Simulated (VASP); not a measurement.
# LaS (Pm-3m) in VASP: a series of runs

The runs below take LaS through single point, with PBE.

Everything below comes from runs of VASP 6.6.1. Logs are shortened: lines on timing, memory, paths and dates and some standing lists are left out, and cuts for length are marked.

### 1 The structure

It takes space group Pm-3m (No. 221, cubic). The conventional cell has a = 3.534 Å, b = 3.534 Å, c = 3.534 Å, α = 90.00°, β = 90.00°, γ = 90.00°. La (site symmetry m-3m) has 8 S at 3.06 Å as nearest neighbours. Around S (site symmetry m-3m) lie 8 La at 3.06 Å.

The cell was built by a generator and needn't be a form met in nature.

### 2 Single point, PBE

INCAR reads:

```
SYSTEM = LaS
PREC     = Accurate       ! precision mode
ENCUT    = 520            ! plane-wave cutoff, eV
EDIFF    = 1E-6           ! SCF threshold, eV
ISMEAR   = 0              ! smearing method
SIGMA    = 0.05           ! smearing width, eV
LREAL    = .False.        ! projectors in reciprocal space
LASPH    = .True.         ! aspherical terms in the spheres
NELM     = 80             ! most SCF steps
ALGO     = Fast           ! electronic algorithm
ISIF     = 2              ! what is computed and relaxed
LWAVE    = .False.        ! write WAVECAR
LCHARG   = .False.        ! write CHGCAR
GGA      = PE             ! functional
NBANDS   = 16             ! bands
```

KPOINTS reads:

```
Automatic mesh
0
Gamma
  12 12 12
  0 0 0
```

POSCAR reads:

```
LaS
1.0
    3.5339490100      0.0000000000      0.0000000000
    0.0000000000      3.5339490100      0.0000000000
    0.0000000000      0.0000000000      3.5339490100
La S
1 1
Direct
    0.0000000000      0.0000000000      0.0000000000
    0.5000000000      0.5000000000      0.5000000000
```

Potentials or basis: VASP PAW PBE potentials, release 64 (La, S).

The run is started by

```bash
$ cat potpaw_PBE.64/La/POTCAR potpaw_PBE.64/S/POTCAR > POTCAR
$ mpirun -np 1 vasp_std > vasp.out
```

OUTCAR:

```text
SYSTEM = LaS
   PREC = Accurate
   ENCUT = 520
   EDIFF = 1E-6
   ISMEAR = 0
   LREAL = .False.
   LASPH = .True.
   NELM = 80
   ISIF = 2
   GGA = PE

 ion  position               nearest neighbor table
   1  0.000  0.000  0.000-   2 3.06   2 3.06   2 3.06   2 3.06   2 3.06   2 3.06   2 3.06   2 3.06

   2  0.500  0.500  0.500-   1 3.06   1 3.06   1 3.06   1 3.06   1 3.06   1 3.06   1 3.06   1 3.06

  LATTYP: Found a simple cubic cell.
 ALAT       =     3.5339490100

  Lattice vectors:

 A1 = (   3.5339490100,   0.0000000000,   0.0000000000)
 A2 = (   0.0000000000,   3.5339490100,   0.0000000000)
 A3 = (   0.0000000000,   0.0000000000,   3.5339490100)

Analysis of symmetry for initial positions (statically):
=====================================================================
 Subroutine PRICEL returns:
 Original cell was already a primitive cell.

 Routine SETGRP: Setting up the symmetry group for a
 simple cubic supercell.

 Subroutine GETGRP returns: Found 48 space group operations
 (whereof 48 operations were pure point group operations)
 out of a pool of 48 trial point group operations.

The static configuration has the point symmetry O_h .

Analysis of symmetry for dynamics (positions and initial velocities):
=====================================================================
 Subroutine PRICEL returns:
 Original cell was already a primitive cell.

 Routine SETGRP: Setting up the symmetry group for a
 simple cubic supercell.

 Subroutine GETGRP returns: Found 48 space group operations
 (whereof 48 operations were pure point group operations)
 out of a pool of 48 trial point group operations.

The dynamic configuration has the point symmetry O_h .

 Subroutine INISYM returns: Found 48 space group operations
 (whereof 48 operations are pure point group operations),
 and found     1 'primitive' translations

----------------------------------------------------------------------------------------

                                     Primitive cell

  volume of cell :      44.1348

  direct lattice vectors                    reciprocal lattice vectors
     3.533949010  0.000000000  0.000000000     0.282969561  0.000000000  0.000000000
     0.000000000  3.533949010  0.000000000     0.000000000  0.282969561  0.000000000
     0.000000000  0.000000000  3.533949010     0.000000000  0.000000000  0.282969561

  length of vectors
     3.533949010  3.533949010  3.533949010     0.282969561  0.282969561  0.282969561

  position of ions in fractional coordinates (direct lattice)
     0.000000000  0.000000000  0.000000000
     0.500000000  0.500000000  0.500000000

  ion indices of the primitive-cell ions
   primitive index   ion index
                 1           1
                 2           2

----------------------------------------------------------------------------------------

 KPOINTS: Automatic mesh

Automatic generation of k-mesh.
 Grid dimensions read from file:
 generate k-points for:   12   12   12

 Generating k-lattice:

  Cartesian coordinates                     Fractional coordinates (reciprocal lattice)
     0.023580797  0.000000000  0.000000000     0.083333333  0.000000000  0.000000000
     0.000000000  0.023580797  0.000000000     0.000000000  0.083333333  0.000000000
     0.000000000  0.000000000  0.023580797     0.000000000  0.000000000  0.083333333

  Length of vectors
     0.023580797  0.023580797  0.023580797

  Shift w.r.t. Gamma in fractional coordinates (k-lattice)
     0.000000000  0.000000000  0.000000000

 Subroutine IBZKPT returns following result:
 ===========================================

 Found     84 irreducible k-points:

 Following reciprocal coordinates:
            Coordinates               Weight
  0.000000  0.000000  0.000000      1.000000
  0.083333  0.000000  0.000000      6.000000
  0.166667  0.000000  0.000000      6.000000
  0.250000  0.000000  0.000000      6.000000
  0.333333  0.000000  0.000000      6.000000
  0.416667  0.000000  0.000000      6.000000
[... 16 lines left out ...]
  0.333333  0.333333  0.000000     12.000000
  0.416667  0.333333  0.000000     24.000000
 [... further k-points ...]
   k-points           NKPTS =     84   k-points in BZ     NKDIM =     84   number of bands    NBANDS=     16
   number of dos      NEDOS =    301   number of ions     NIONS =      2
   total plane-waves  NPLWV =  21952
   dimension x,y,z NGX =    28 NGY =   28 NGZ =   28
   dimension x,y,z NGXF=    56 NGYF=   56 NGZF=   56
   ions per type =               1   1
   NGX,Y,Z   is equivalent  to a cutoff of  13.17, 13.17, 13.17 a.u.
   NGXF,Y,Z  is equivalent  to a cutoff of  26.34, 26.34, 26.34 a.u.
 SYSTEM =  LaS
   PREC   = accura    normal or accurate (medium, high low for compatibility)
   ISTART =      0    job   : 0-new  1-cont  2-samecut
   ICHARG =      2    charge: 1-file 2-atom 10-const
   ISPIN  =      1    spin polarized calculation?
   LNONCOLLINEAR =      F non collinear calculations
   LSORBIT =      F    spin-orbit coupling
   LASPH  =      T    aspherical Exc in radial PAW
   ENCUT  =  520.0 eV  38.22 Ry    6.18 a.u.   6.57  6.57  6.57*2*pi/ulx,y,z
   NELM   =     80;   NELMIN=  2; NELMDL= -5     # of ELM steps
   EDIFF  = 0.1E-05   stopping-criterion for ELM
   LREAL  =      F    real-space projection
   EDIFFG = 0.1E-04   stopping-criterion for IOM
   NSW    =      0    number of steps for IOM
   IBRION =     -1    ionic relax: 0-MD 1-quasi-New 2-CG
   NFREE  =      0    steps in history (QN), initial steepest desc. (CG)
   ISIF   =      2    stress and relaxation
   ISYM   =      2    0-nonsym 1-usesym 2-fastsym
   POTIM  = 0.5000    time-step for ionic-motion
   TEBEG  =    0.0;   TEEND  =   0.0 temperature during run
   PSTRESS=    0.0 pullay stress
   NELECT =      17.0000    total number of electrons
   NUPDOWN=      -1.0000    fix difference up-down
   EMIN   =  10.00;   EMAX   =-10.00  energy-range for DOS
   EFERMI =   0.00;   METHOD = LEGACY
   ISMEAR =     0;   SIGMA  =   0.05  broadening in eV -4-tet -1-fermi 0-gaus
   EFERMI_NEDOS =   21; number of points for ismear=-14 and -15
   IALGO  =     68    algorithm
   IMIX   =      4    mixing-type and parameters
     AMIX     =   0.40;   BMIX     =  1.00
     AMIX_MAG =   1.60;   BMIX_MAG =  1.00
  volume/ion in A,a.u.               =      22.07       148.92
  Fermi-wavevector in a.u.,A,eV,Ry     =   1.191144  2.250935 19.304266  1.418824
  Thomas-Fermi vector in A             =   2.327212
   LORBIT       =      0    0 simple, 1 ext, 2 COOP (PROOUT), +10 PAW based schemes
   GGA     = PE    functional components
   LHFCALC =     F    Hartree Fock is set to
   AEXX    =    0.0000 exact exchange contribution
   IVDW    =     0    specifies the selected vdW correction
   LEPSILON=     F    determine dielectric tensor
   LRPA    =     F    only Hartree local field effects (RPA)
 non-spin polarized calculation
 RMM-DIIS sequential band-by-band and
 Gauss-broadening in eV      SIGMA  =   0.05
  energy-cutoff  :      520.00
  volume of cell :       44.13
 maximum number of plane-waves:      1213
 NGX is ok and might be reduce to    28
   NGX = 13   NGY = 13   NGZ = 13

 number of electron      16.9999998 magnetization

 Free energy of the ion-electron system (eV)
  ---------------------------------------------------
  ext. energy  EPLUGINS =         0.00000000
  ---------------------------------------------------
  free energy    TOTEN  =       -12.69755834 eV

  energy without entropy =      -12.69487556  energy(sigma->0) =      -12.69621695

 E-fermi :  10.3520     XC(G=0): -10.7701

 val. band max:       10.3479138232   @ k =   0.2500   0.2500   0.0833
 cond. band min:      10.3558220314   @ k =   0.3333   0.2500   0.0000
 fundamental gap:      0.0079082082
 Fermi energy:        10.3519717497

 k-point     1 :       0.0000    0.0000    0.0000
  band No.  band energies     occupation
      1     -22.8374      2.00000
      2      -6.0312      2.00000
      3      -6.0312      2.00000
      4      -6.0312      2.00000
      5      -3.7505      2.00000
      6       7.8449      2.00000
[... 8 lines left out ...]
     15      12.6900      0.00000
     16      12.6902      0.00000

 k-point     2 :       0.0833    0.0000    0.0000
  band No.  band energies     occupation
      1     -22.8281      2.00000
      2      -6.2096      2.00000
      3      -6.0199      2.00000
      4      -6.0199      2.00000
      5      -3.5970      2.00000
      6       7.3714      2.00000
[... 8 lines left out ...]
     15      12.6521      0.00000
     16      12.6543      0.00000

 k-point     3 :       0.1667    0.0000    0.0000
  band No.  band energies     occupation
      1     -22.8023      2.00000
      2      -6.6183      2.00000
      3      -5.9888      2.00000
      4      -5.9888      2.00000
      5      -3.2473      2.00000
      6       6.5521      2.00000
[... 8 lines left out ...]
     15      12.5782      0.00000
     16      12.5785      0.00000

 k-point     4 :       0.2500    0.0000    0.0000
  band No.  band energies     occupation
      1     -22.7669      2.00000
      2      -7.0740      2.00000
      3      -5.9457      2.00000
      4      -5.9457      2.00000
      5      -2.8485      2.00000
      6       5.6976      2.00000
[... 8 lines left out ...]
     15      12.5249      0.00000
     16      12.5255      0.00000
[... 324 lines left out ...]
 k-point    22 :       0.5000    0.2500    0.0000
  band No.  band energies     occupation
      1     -22.6294      2.00000
      2      -7.5206      2.00000
      3      -6.5566      2.00000
      4      -5.7899      2.00000
      5      -2.5931      2.00000
      6       5.2170      2.00000
[... 8 lines left out ...]
     15      12.3945      0.00000
     16      12.5186      0.00000

 k-point    23 :       0.3333    0.3333    0.0000
  band No.  band energies     occupation
      1     -22.6306      2.00000
      2      -7.1616      2.00000
      3      -6.9075      2.00000
      4      -5.7929      2.00000
      5      -2.7084      2.00000
      6       5.5152      2.00000
[... 8 lines left out ...]
     15      12.1992      0.00000
     16      12.5998      0.00000

 k-point    24 :       0.4167    0.3333    0.0000
  band No.  band energies     occupation
      1     -22.6056      2.00000
      2      -7.2836      2.00000
      3      -6.9011      2.00000
      4      -5.7656      2.00000
      5      -2.8132      2.00000
      6       5.6444      2.00000
[... 8 lines left out ...]
     15      12.2858      0.00000
     16      12.5587      0.00000

 [... further k-points ...]

------------------------ aborting loop because EDIFF is reached ----------------------------------------

  FORCE on cell =-STRESS in cart. coord.  units (eV):
  Direction    XX          YY          ZZ          XY          YZ          ZX
  --------------------------------------------------------------------------------------
  -------------------------------------------------------------------------------------
  Total        0.7962465      0.7962465      0.7962465     -0.0000000     -0.0000000     -0.0000000
  in kB       28.9052856     28.9052856     28.9052856     -0.0000000     -0.0000000     -0.0000000
  external PRESSURE =      28.9052856 kB  Pullay stress =       0.0000000 kB

 VOLUME and BASIS-vectors are now :
 -----------------------------------------------------------------------------
  energy-cutoff  :      520.00
  volume of cell :       44.13
      direct lattice vectors                 reciprocal lattice vectors
     3.533949010  0.000000000  0.000000000     0.282969561  0.000000000  0.000000000
     0.000000000  3.533949010  0.000000000     0.000000000  0.282969561  0.000000000
     0.000000000  0.000000000  3.533949010     0.000000000  0.000000000  0.282969561

 POSITION                                       TOTAL-FORCE (eV/Angst)
 -----------------------------------------------------------------------------------
      0.00000      0.00000      0.00000         0.000000      0.000000      0.000000
      1.76697      1.76697      1.76697         0.000000      0.000000      0.000000
 -----------------------------------------------------------------------------------
    total drift:                               -0.000000      0.000000      0.000000

  FREE ENERGIE OF THE ION-ELECTRON SYSTEM (eV)
  ---------------------------------------------------
  free  energy   TOTEN  =       -12.6975583405 eV

  energy  without entropy=      -12.6948755573  energy(sigma->0) =      -12.69621695
```

It took 99 s on 1 thread of Intel Xeon Platinum 8259CL at 2.50GHz (Skylake/Cascade Lake), shared host; peak memory 0.21 GiB.

Results:

```
Free energy            : -12.6976 eV
Pressure               : 2.9 GPa
Band gap on the k mesh : none (metal or under the smearing width)
```

Levels at points of the mesh, in eV from the Fermi level:
```tsv
k point	band 4	band 5	band 6	band 7	band 8	band 9	band 10	band 11	band 12	band 13
(0.00, 0.00, 0.00)	-16.38	-14.10	-2.51	-2.51	-2.51	-1.78	-1.78	1.66	1.66	1.66
(0.50, 0.00, 0.00)	-16.21	-12.48	-6.08	-3.39	-3.39	-0.57	0.85	1.51	1.66	1.66
(0.50, 0.50, 0.00)	-16.07	-13.50	-4.08	-4.08	-2.51	-0.66	1.19	1.61	1.61	1.64
(0.50, 0.50, 0.50)	-17.24	-12.82	-6.12	-6.12	-6.12	1.73	1.73	1.73	2.02	2.07
```

The run has no spin-orbit coupling, so splittings on La are missing.

### 3 Single point, PBE

This run uses another cell than the first one, of 21.96 Å³/atom, 0.995 times its volume.

INCAR reads:

```
SYSTEM = LaS
  PREC = Accurate
  ENCUT = 520
  EDIFF = 1E-6
  ISMEAR = 0
  SIGMA = 0.05
  LREAL = .FALSE.
  LASPH = .TRUE.
  NELM = 60
  ALGO = Fast
  ISIF = 2
  LWAVE = .FALSE.
  LCHARG = .TRUE.
  GGA = PE
  LELF = .TRUE.
  LVHAR = .TRUE.
  NBANDS = 16
```

KPOINTS reads:

```
regular mesh
0
G
  12 12 12
  0 0 0
```

POSCAR reads:

```
LaS
1.0
    3.5283985935      0.0000000000      0.0000000000
    0.0000000000      3.5283985935      0.0000000000
    0.0000000000      0.0000000000      3.5283985935
La S
1 1
Direct
    0.0000000000      0.0000000000      0.0000000000
    0.5000000000      0.5000000000      0.5000000000
```

Potentials or basis: VASP PAW PBE potentials, release 64 (La, S).

The run is started by

```bash
$ cat potpaw_PBE.64/La/POTCAR potpaw_PBE.64/S/POTCAR > POTCAR
$ mpirun -np 1 vasp_std > vasp.out
```

Wall time 2.1 min (1 thread of Intel Xeon Platinum 8259CL at 2.50GHz (Skylake/Cascade Lake), shared host); peak memory 0.21 GiB.

It converged, with:

```yaml
Free_energy: -12.6935 eV
Pressure: 3.3 GPa
Band_gap_on_the_k_mesh: none (metal or under the smearing width)
```

Levels at points of the mesh, in eV from the Fermi level:
```
           k point  band 5  band 6  band 7  band 8  band 9  band 10  band 11  band 12
(0.00, 0.00, 0.00)  -14.12   -2.51   -2.51   -2.51   -1.80    -1.80     1.68     1.68
(0.50, 0.00, 0.00)  -12.47   -6.10   -3.40   -3.40   -0.57     0.85     1.52     1.68
(0.50, 0.50, 0.00)  -13.51   -4.08   -4.08   -2.52   -0.66     1.20     1.63     1.63
(0.50, 0.50, 0.50)  -12.83   -6.15   -6.15   -6.15    1.74     1.74     1.74     2.04
```

Spin-orbit coupling is left out, which matters for the levels of La.
